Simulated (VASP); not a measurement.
From an unnamed-code input to VASP: BeS (distorted zincblende)

Unnamed-code input

```yaml
crystal:
  lattice:
    - [-0.0124, 2.351, 2.3673]
    - [2.4491, -0.0585, 2.4134]
    - [2.4149, 2.3627, -0.0242]
  atoms:
    - { symbol: Be, position: [0.023, 0.0422, 0.9601] }
    - { symbol: S, position: [0.2469, 0.2414, 0.3096] }
kpoints:
  mp_grid: { grid: [8, 8, 8] }
hamiltonian:
  xc: pbe
scf:
  occupations: { method: fermi_dirac, width: 0.02 }
  n_extra_bands: 4
output:
  forces: true
  stress: true
  eigenvalues: true
```

Problem. Write VASP inputs for this cell and level of theory.

Solution. 

INCAR

```
LCHARG = .FALSE.
SIGMA = 0.02
LASPH = .TRUE.
ENCUT = 520
ISMEAR = -1
GGA = PE
ISIF = 2
NBANDS = 11
NSW = 0
LREAL = .FALSE.
NELM = 120
LWAVE = .FALSE.
IBRION = -1
PREC = Accurate
EDIFF = 1E-7
```

KPOINTS

```
KPOINTS created by Atomic Simulation Environment
0
Gamma
8 8 8
0 0 0
```

POSCAR

```
Be S
 1.0000000000000000
    -0.0124000000000000    2.3510000000000000    2.3673000000000002
     2.4491000000000001   -0.0585000000000000    2.4134000000000002
     2.4148999999999998    2.3626999999999998   -0.0242000000000000
 Be  S
   1   1
Cartesian
  2.4216123099999995  2.3200325699999995  0.1330589600000000
  1.3358042200000000  1.2978319199999999  1.1595888100000000
```

VASP ran with the recommended PBE PAW datasets (8 valence electrons in the cell). Other inputs would serve too.

```
                                           unnamed       VASP
gap between bands v and c on the k mesh    2.30 eV    2.31 eV
         least direct gap on the k mesh    4.59 eV    4.61 eV
                               pressure   10.0 GPa   10.0 GPa
                          largest force  4.13 eV/Å  4.12 eV/Å
```

The two codes use different PAW datasets and cutoffs. VASP's cell holds 8 valence electrons and the unnamed code's 8. The unnamed code's stress includes a Pulay correction; VASP's doesn't.

Timing: the PBE single point behind this (2 atoms in its input) took 33 s of wall time on one MPI rank of Intel Xeon 6975P-C. Command: `mpirun -np 1 vasp_std`. The host was shared with other jobs, which can slow a run.
